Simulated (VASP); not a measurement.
# Ho2SeO2 (P-3m1) in VASP: further runs

Runs on Ho2SeO2. Level: PBEsol+U. Tasks: single point.

Everything below comes from runs of VASP 6.6.1. Logs are shortened: lines on timing, memory, paths and dates and some standing lists are left out, and cuts for length are marked.

**1. Starting point**

Symmetry: P-3m1, No. 164, trigonal system. Conventional cell: a = 3.861 Å, b = 3.861 Å, c = 6.577 Å, α = 90.00°, β = 90.00°, γ = 120.00°. Ho (site symmetry 3m) is surrounded by 4 O at 2.30 to 2.31 Å. O (site symmetry 3m) is surrounded by 4 Ho at 2.30 to 2.31 Å. Around Se (site symmetry -3m) lie 6 Ho at 2.89 Å and 6 O at 3.30 Å.

The cell was built by a generator and needn't be a form met in nature.

**2. Single point, PBEsol+U, collinear spin, typed start**

Contents of INCAR:

```
  ALGO = Normal
  EDIFF = 1E-6
  ENCUT = 520
  GGA = PS
  ISIF = 2
  ISMEAR = 0
  ISPIN = 2
  LASPH = True
  LCHARG = False
  LDAU = True
  LDAUJ = 0.9 0 0
  LDAUL = 3 -1 -1
  LDAUPRINT = 1
  LDAUTYPE = 1
  LDAUU = 4 0 0
  LMAXMIX = 6
  LORBIT = 11
  LREAL = False
  LWAVE = False
  MAGMOM = 4 4 0 0 0
  NBANDS = 42
  NELM = 150
  PREC = Accurate
  SIGMA = 0.05
```

Contents of KPOINTS:

```
k-points
0
Gamma
  6 6 3
```

Contents of POSCAR:

```
Ho2SeO2
1.0
    3.8613601200      0.0000000000      0.0000000000
   -1.9306800600      3.3440359600      0.0000000000
    0.0000000000      0.0000000000      6.5768303400
Ho O Se
2 2 1
Direct
    0.3333333333      0.6666666667      0.2800000000
    0.6666666667      0.3333333333      0.7200000000
    0.3333333333      0.6666666667      0.6300000000
    0.6666666667      0.3333333333      0.3700000000
    0.0000000000      0.0000000000      0.0000000000
```

Potentials or basis: VASP PAW PBE potentials, release 64 (Ho, O, Se).

Run with:

```sh
$ cat potpaw_PBE.64/Ho/POTCAR potpaw_PBE.64/O/POTCAR potpaw_PBE.64/Se/POTCAR > POTCAR
$ mpirun -np 1 vasp_std > vasp.out
```

OUTCAR:

```text
EDIFF = 1E-6
   ENCUT = 520
   GGA = PS
   ISIF = 2
   ISMEAR = 0
   ISPIN = 2
   LASPH = True
   LORBIT = 11
   LREAL = False
   NELM = 150
   PREC = Accurate

 ion  position               nearest neighbor table
   1  0.333  0.667  0.280-   3 2.30   4 2.31   4 2.31   4 2.31   5 2.89   5 2.89   5 2.89   2 3.65
                             2 3.65   2 3.65
   2  0.667  0.333  0.720-   4 2.30   3 2.31   3 2.31   3 2.31   5 2.89   5 2.89   5 2.89   1 3.65
                             1 3.65   1 3.65
   3  0.333  0.667  0.630-   1 2.30   2 2.31   2 2.31   2 2.31
   4  0.667  0.333  0.370-   2 2.30   1 2.31   1 2.31   1 2.31
   5  0.000  0.000  0.000-   1 2.89   2 2.89   2 2.89   1 2.89   2 2.89   1 2.89

  LATTYP: Found a hexagonal cell.
 ALAT       =     3.8613601200
 C/A-ratio  =     1.7032418981

  Lattice vectors:

 A1 = (   3.8613601200,   0.0000000000,   0.0000000000)
 A2 = (  -1.9306800600,   3.3440359600,   0.0000000000)
 A3 = (   0.0000000000,   0.0000000000,   6.5768303400)

Analysis of symmetry for initial positions (statically):
=====================================================================
 Subroutine PRICEL returns:
 Original cell was already a primitive cell.

 Routine SETGRP: Setting up the symmetry group for a
 hexagonal supercell.

 Subroutine GETGRP returns: Found 12 space group operations
 (whereof 12 operations were pure point group operations)
 out of a pool of 24 trial point group operations.

The static configuration has the point symmetry D_3d.

Analysis of symmetry for dynamics (positions and initial velocities):
=====================================================================
 Subroutine PRICEL returns:
 Original cell was already a primitive cell.

 Routine SETGRP: Setting up the symmetry group for a
 hexagonal supercell.

 Subroutine GETGRP returns: Found 12 space group operations
 (whereof 12 operations were pure point group operations)
 out of a pool of 24 trial point group operations.

The dynamic configuration has the point symmetry D_3d.

Analysis of structural, dynamic, and magnetic symmetry:
=====================================================================
 Subroutine PRICEL returns:
 Original cell was already a primitive cell.

 Routine SETGRP: Setting up the symmetry group for a
 hexagonal supercell.

 Subroutine GETGRP returns: Found 12 space group operations
 (whereof 12 operations were pure point group operations)
 out of a pool of 24 trial point group operations.

The overall configuration has the point symmetry D_3d.

 Subroutine INISYM returns: Found 12 space group operations
 (whereof 12 operations are pure point group operations),
 and found     1 'primitive' translations

----------------------------------------------------------------------------------------

                                     Primitive cell

  volume of cell :      84.9235

  direct lattice vectors                    reciprocal lattice vectors
     3.861360120  0.000000000  0.000000000     0.258976104  0.149519923  0.000000000
    -1.930680060  3.344035960  0.000000000     0.000000000  0.299039846  0.000000000
     0.000000000  0.000000000  6.576830340     0.000000000  0.000000000  0.152048928

  length of vectors
     3.861360120  3.861360123  6.576830340     0.299039847  0.299039846  0.152048928

  position of ions in fractional coordinates (direct lattice)
     0.333333333  0.666666667  0.280000000
     0.666666667  0.333333333  0.720000000
     0.333333333  0.666666667  0.630000000
     0.666666667  0.333333333  0.370000000
     0.000000000  0.000000000  0.000000000
[... 152 lines left out ...]
  o =  0.9961  v =  0.0000  0.0000 -0.8511  0.0000  0.0000 -0.5250 -0.0000  0.0000  0.0000  0.0000  0.0000  0.0000  0.0000  0.0000      0.0000  0.0000  0.0000  0.0000  0.0000  0.0000  0.0000  0.0000  0.0000  0.0000  0.0000  0.0000  0.0000  0.0000
  o =  0.9964  v = -0.0000 -0.0000 -0.0000 -0.0000 -0.0000 -0.0000 -1.0000  0.0000  0.0000  0.0000  0.0000  0.0000  0.0000  0.0000      0.0000  0.0000  0.0000  0.0000  0.0000  0.0000  0.0000  0.0000  0.0000  0.0000  0.0000  0.0000  0.0000  0.0000
  o =  1.0004  v = -0.5795  0.0000 -0.0000 -0.8150 -0.0000 -0.0000  0.0000  0.0000  0.0000  0.0000  0.0000  0.0000  0.0000  0.0000      0.0000  0.0000  0.0000  0.0000  0.0000  0.0000  0.0000  0.0000  0.0000  0.0000  0.0000  0.0000  0.0000  0.0000

atom =   2  type =  1  l = 3

 onsite density matrix

spin component  1

  0.9964 -0.0000  0.0000  0.0028  0.0000  0.0000 -0.0000
 -0.0000  0.9955  0.0000 -0.0000  0.0004 -0.0000  0.0000
  0.0000  0.0000  0.9958  0.0000 -0.0000  0.0004  0.0000
  0.0028 -0.0000  0.0000  0.9984 -0.0000  0.0000  0.0000
  0.0000  0.0004 -0.0000 -0.0000  0.9958  0.0000  0.0000
  0.0000 -0.0000  0.0004  0.0000  0.0000  0.9955  0.0000
 -0.0000  0.0000  0.0000  0.0000  0.0000  0.0000  0.9964

spin component  2

  0.8755 -0.0000  0.0000 -0.3150  0.0000 -0.0000 -0.0000
 -0.0000  0.3543  0.0000 -0.0000 -0.4683  0.0000 -0.0000
  0.0000  0.0000  0.6505 -0.0000 -0.0000 -0.4683  0.0000
 -0.3150 -0.0000 -0.0000  0.1444 -0.0000  0.0000  0.0000
  0.0000 -0.4683 -0.0000 -0.0000  0.6505  0.0000  0.0000
 -0.0000  0.0000 -0.4683  0.0000  0.0000  0.3543  0.0000
 -0.0000 -0.0000  0.0000  0.0000  0.0000  0.0000  0.0096

 occupancies and eigenvectors

  o =  0.0096  v =  0.0000  0.0000  0.0000  0.0000  0.0000  0.0000  0.0000 -0.0000  0.0000  0.0000  0.0000  0.0000  0.0000 -1.0000      0.0000  0.0000  0.0000  0.0000  0.0000  0.0000  0.0000  0.0000  0.0000  0.0000  0.0000  0.0000  0.0000  0.0000
  o =  0.0113  v =  0.0000  0.0000  0.0000  0.0000  0.0000  0.0000  0.0000 -0.0000 -0.8067  0.0001 -0.0000 -0.5910  0.0001 -0.0000      0.0000  0.0000  0.0000  0.0000  0.0000  0.0000  0.0000  0.0000  0.0000  0.0000  0.0000  0.0000  0.0000  0.0000
  o =  0.0113  v =  0.0000  0.0000  0.0000  0.0000  0.0000  0.0000  0.0000  0.0000 -0.0001 -0.5910  0.0000 -0.0001 -0.8067 -0.0000      0.0000  0.0000  0.0000  0.0000  0.0000  0.0000  0.0000  0.0000  0.0000  0.0000  0.0000  0.0000  0.0000  0.0000
  o =  0.0274  v =  0.0000  0.0000  0.0000  0.0000  0.0000  0.0000  0.0000  0.3482 -0.0000  0.0000  0.9374 -0.0000  0.0000  0.0000      0.0000  0.0000  0.0000  0.0000  0.0000  0.0000  0.0000  0.0000  0.0000  0.0000  0.0000  0.0000  0.0000  0.0000
  o =  0.9925  v =  0.0000  0.0000  0.0000  0.0000  0.0000  0.0000  0.0000 -0.9374 -0.0000  0.0000  0.3482  0.0000 -0.0000  0.0000      0.0000  0.0000  0.0000  0.0000  0.0000  0.0000  0.0000  0.0000  0.0000  0.0000  0.0000  0.0000  0.0000  0.0000
  o =  0.9935  v =  0.0000  0.0000  0.0000  0.0000  0.0000  0.0000  0.0000  0.0000  0.5910  0.0000 -0.0000 -0.8067 -0.0000 -0.0000      0.0000  0.0000  0.0000  0.0000  0.0000  0.0000  0.0000  0.0000  0.0000  0.0000  0.0000  0.0000  0.0000  0.0000
  o =  0.9935  v =  0.0000  0.0000  0.0000  0.0000  0.0000  0.0000  0.0000 -0.0000  0.0000 -0.8067  0.0000 -0.0000  0.5910 -0.0000      0.0000  0.0000  0.0000  0.0000  0.0000  0.0000  0.0000  0.0000  0.0000  0.0000  0.0000  0.0000  0.0000  0.0000
  o =  0.9944  v =  0.8150 -0.0000 -0.0000 -0.5795  0.0000  0.0000  0.0000  0.0000  0.0000  0.0000  0.0000  0.0000  0.0000  0.0000      0.0000  0.0000  0.0000  0.0000  0.0000  0.0000  0.0000  0.0000  0.0000  0.0000  0.0000  0.0000  0.0000  0.0000
  o =  0.9952  v = -0.0000  0.8511 -0.0000  0.0000 -0.5250  0.0000  0.0000  0.0000  0.0000  0.0000  0.0000  0.0000  0.0000  0.0000      0.0000  0.0000  0.0000  0.0000  0.0000  0.0000  0.0000  0.0000  0.0000  0.0000  0.0000  0.0000  0.0000  0.0000
  o =  0.9952  v =  0.0000  0.0000  0.5250 -0.0000 -0.0000 -0.8511  0.0000  0.0000  0.0000  0.0000  0.0000  0.0000  0.0000  0.0000      0.0000  0.0000  0.0000  0.0000  0.0000  0.0000  0.0000  0.0000  0.0000  0.0000  0.0000  0.0000  0.0000  0.0000
  o =  0.9961  v =  0.0000  0.5250  0.0000 -0.0000  0.8511  0.0000 -0.0000  0.0000  0.0000  0.0000  0.0000  0.0000  0.0000  0.0000      0.0000  0.0000  0.0000  0.0000  0.0000  0.0000  0.0000  0.0000  0.0000  0.0000  0.0000  0.0000  0.0000  0.0000
  o =  0.9961  v =  0.0000  0.0000 -0.8511  0.0000  0.0000 -0.5250 -0.0000  0.0000  0.0000  0.0000  0.0000  0.0000  0.0000  0.0000      0.0000  0.0000  0.0000  0.0000  0.0000  0.0000  0.0000  0.0000  0.0000  0.0000  0.0000  0.0000  0.0000  0.0000
  o =  0.9964  v = -0.0000  0.0000  0.0000  0.0000  0.0000  0.0000  1.0000  0.0000  0.0000  0.0000  0.0000  0.0000  0.0000  0.0000      0.0000  0.0000  0.0000  0.0000  0.0000  0.0000  0.0000  0.0000  0.0000  0.0000  0.0000  0.0000  0.0000  0.0000
  o =  1.0004  v = -0.5795  0.0000 -0.0000 -0.8150  0.0000 -0.0000 -0.0000  0.0000  0.0000  0.0000  0.0000  0.0000  0.0000  0.0000      0.0000  0.0000  0.0000  0.0000  0.0000  0.0000  0.0000  0.0000  0.0000  0.0000  0.0000  0.0000  0.0000  0.0000

 number of electron      60.0000002 magnetization       7.9999958

 Free energy of the ion-electron system (eV)
  ---------------------------------------------------
  ext. energy  EPLUGINS =         0.00000000
  ---------------------------------------------------
  free energy    TOTEN  =       -44.25226451 eV

  energy without entropy =      -44.25226451  energy(sigma->0) =      -44.25226451

 E-fermi :   2.9985     XC(G=0): -11.1276

 val. band max:        2.7535809608   @ k =   0.0000   0.0000   0.3333
 cond. band min:       4.6923471053   @ k =   0.5000  -0.0000   0.3333
 fundamental gap:      1.9387661445
 Fermi energy:         2.9985114384

 spin component 1

 k-point     1 :       0.0000    0.0000    0.0000
  band No.  band energies     occupation
      1     -45.2524      1.00000
      2     -45.2313      1.00000
      3     -20.3658      1.00000
      4     -19.9133      1.00000
      5     -19.9133      1.00000
      6     -19.8570      1.00000
[... 754 lines left out ...]
     41       9.1398      0.00000
     42      10.0755      0.00000
 Fermi energy:         2.9985114384

 spin component 2

 k-point     1 :       0.0000    0.0000    0.0000
  band No.  band energies     occupation
      1     -43.4935      1.00000
      2     -43.4683      1.00000
      3     -19.2683      1.00000
      4     -18.6681      1.00000
      5     -18.6681      1.00000
      6     -18.6025      1.00000
[... 754 lines left out ...]
     41       9.5784      0.00000
     42      10.6015      0.00000

------------------------ aborting loop because EDIFF is reached ----------------------------------------

  FORCE on cell =-STRESS in cart. coord.  units (eV):
  Direction    XX          YY          ZZ          XY          YZ          ZX
  --------------------------------------------------------------------------------------
  -------------------------------------------------------------------------------------
  Total       -1.9243403     -1.9243403      0.2348454      0.0000000     -0.0000000      0.0000000
  in kB      -36.3048440    -36.3048441      4.4306225      0.0000000     -0.0000000      0.0000000
  external PRESSURE =     -22.7263552 kB  Pullay stress =       0.0000000 kB

 VOLUME and BASIS-vectors are now :
 -----------------------------------------------------------------------------
  energy-cutoff  :      520.00
  volume of cell :       84.92
      direct lattice vectors                 reciprocal lattice vectors
     3.861360120  0.000000000  0.000000000     0.258976104  0.149519923  0.000000000
    -1.930680060  3.344035960  0.000000000     0.000000000  0.299039846  0.000000000
     0.000000000  0.000000000  6.576830340     0.000000000  0.000000000  0.152048928

 POSITION                                       TOTAL-FORCE (eV/Angst)
 -----------------------------------------------------------------------------------
     -0.00000      2.22936      1.84151         0.000000     -0.000000      1.356652
      1.93068      1.11468      4.73532        -0.000000      0.000000     -1.356652
     -0.00000      2.22936      4.14340         0.000000     -0.000000     -0.065160
      1.93068      1.11468      2.43343        -0.000000      0.000000      0.065160
      0.00000      0.00000      0.00000        -0.000000      0.000000     -0.000000
 -----------------------------------------------------------------------------------
    total drift:                               -0.000000      0.000000      0.000000

  FREE ENERGIE OF THE ION-ELECTRON SYSTEM (eV)
  ---------------------------------------------------
  free  energy   TOTEN  =       -44.2522645052 eV

  energy  without entropy=      -44.2522645052  energy(sigma->0) =      -44.25226451

 total charge

# of ion       s       p       d       f       tot
--------------------------------------------------
    1        2.064   5.764   0.520  10.004  18.352
    2        2.064   5.764   0.520  10.004  18.352
    3        1.552   3.448   0.000   0.000   5.000
    4        1.552   3.448   0.000   0.000   5.000
    5        1.433   2.547   0.015   0.000   3.995
--------------------------------------------------
tot          8.666  20.970   1.056  20.008  50.699

 magnetization (x)

# of ion       s       p       d       f       tot
--------------------------------------------------
    1        0.003  -0.029   0.023   3.933   3.930
    2        0.003  -0.029   0.023   3.933   3.930
    3       -0.001   0.000   0.000   0.000  -0.001
    4       -0.001   0.000   0.000   0.000  -0.001
    5       -0.001  -0.003   0.000   0.000  -0.005
--------------------------------------------------
tot          0.002  -0.060   0.046   7.866   7.854
```

It took 9.5 min on 1 thread of Intel Xeon 6975P-C (Granite Rapids), shared host; peak memory 0.32 GiB.

Results:

- Free energy: -44.2523 eV
- Pressure: -2.3 GPa
- Largest force: 1.357 eV/Å
- Band gap on the k mesh: 1.94 eV, indirect (least direct gap 2.02 eV)
- Net moment: 8.00 μB per cell
- Site moments: Ho +3.93; O -0.00; Se -0.01 μB
- Valence electrons inside the program's atomic spheres: Ho 18.35; O 5.00; Se 4.00

Forces in eV/Å, atoms in the order of the input:
```
Ho   0.000  0.000  1.357
Ho   0.000  0.000 -1.357
O    0.000  0.000 -0.065
O    0.000  0.000  0.065
Se   0.000  0.000  0.000
```

Eigenvalues of the final occupation matrices:
```csv
site,spin,trace,eigenvalues
site 1 f,1,6.97,0.99 1.00 1.00 1.00 1.00 1.00 1.00
site 1 f,2,3.04,0.01 0.01 0.01 0.03 0.99 0.99 0.99
site 2 f,1,6.97,0.99 1.00 1.00 1.00 1.00 1.00 1.00
site 2 f,2,3.04,0.01 0.01 0.01 0.03 0.99 0.99 0.99
```

Caveat: the magnetic or orbital state may not be the lowest; the PAW data sets were made with another functional, which shifts forces and pressure a little; spin-orbit coupling is left out, which moves the levels of the heavy elements; an odd mesh through Γ misses points on the zone boundary, where band edges often lie. The state reached can hang on the start; a lower one may exist.

**3. Single point, PBEsol+U, collinear spin, typed start**

Contents of INCAR:

```
PREC = Accurate
ENCUT = 520
EDIFF = 1E-7
ISMEAR = 0
SIGMA = 0.05
LREAL = False
LASPH = True
NELM = 150
ALGO = Normal
ISIF = 2
LWAVE = False
LCHARG = True
ISPIN = 2
MAGMOM = 4 4 0 0 0
LORBIT = 11
LMAXMIX = 6
LDAU = True
LDAUTYPE = 1
LDAUL = 3 -1 -1
LDAUU = 4 0 0
LDAUJ = 0.9 0 0
LDAUPRINT = 1
GGA = PS
LELF = True
LVHAR = True
NBANDS = 42
```

Contents of KPOINTS:

```
Automatic mesh
0
Gamma
  6 6 3
```

POSCAR is that of step 2.

Potentials or basis: VASP PAW PBE potentials, release 64 (Ho, O, Se).

Run with:

```sh
$ cat potpaw_PBE.64/Ho/POTCAR potpaw_PBE.64/O/POTCAR potpaw_PBE.64/Se/POTCAR > POTCAR
$ mpirun -np 1 vasp_std > vasp.out
```

It took 9.5 min on 1 thread of Intel Xeon 6975P-C (Granite Rapids), shared host; peak memory 0.31 GiB.

The run converged. Its results:

| Property | Result |
| --- | --- |
| Free energy | -44.2523 eV |
| Pressure | -2.2 GPa |
| Largest force | 1.357 eV/Å |
| Band gap on the k mesh | 1.94 eV, indirect (least direct gap 2.02 eV) |
| Net moment | 8.00 μB per cell |
| Site moments | Ho +3.93; O -0.00; Se -0.01 μB |
| Valence electrons inside the program's atomic spheres | Ho 18.35; O 5.00; Se 4.00 |

Forces in eV/Å, atoms in the order of the input:
```
Ho   0.000  0.000  1.357
Ho   0.000  0.000 -1.357
O    0.000  0.000 -0.065
O    0.000  0.000  0.065
Se   0.000  0.000  0.000
```

Stress tensor (GPa, compression positive):
```
-3.59  0.00  0.00
 0.00 -3.59  0.00
 0.00  0.00  0.50
```

Levels at points of the mesh, in eV from the valence-band top:
Spin up:
```csv
k point,band 31,band 32,band 33,band 34,band 35,band 36,band 37,band 38
"(0.00, 0.00, 0.00)",-3.00,-0.31,-0.08,-0.08,2.80,3.87,3.87,4.25
"(0.50, 0.00, 0.00)",-1.79,-1.63,-1.20,-1.06,2.92,4.82,5.39,5.49
```
Spin down:
| k point | band 24 | band 25 | band 26 | band 27 | band 28 | band 29 |
| --- | --- | --- | --- | --- | --- | --- |
| (0.00, 0.00, 0.00) | -0.24 | -0.14 | -0.14 | 1.98 | 2.12 | 2.12 |
| (0.50, 0.00, 0.00) | -1.71 | -1.15 | -1.06 | 1.97 | 2.12 | 2.15 |

Eigenvalues of the final occupation matrices:
```tsv
site	spin	trace	eigenvalues
site 1 f	1	6.97	0.99 1.00 1.00 1.00 1.00 1.00 1.00
site 1 f	2	3.04	0.01 0.01 0.01 0.03 0.99 0.99 0.99
site 2 f	1	6.97	0.99 1.00 1.00 1.00 1.00 1.00 1.00
site 2 f	2	3.04	0.01 0.01 0.01 0.03 0.99 0.99 0.99
```

Caveat: the magnetic or orbital state may not be the lowest; the PAW data sets were made with another functional, which shifts forces and pressure a little; spin-orbit coupling is left out, which moves the levels of the heavy elements; an odd mesh through Γ misses points on the zone boundary, where band edges often lie.
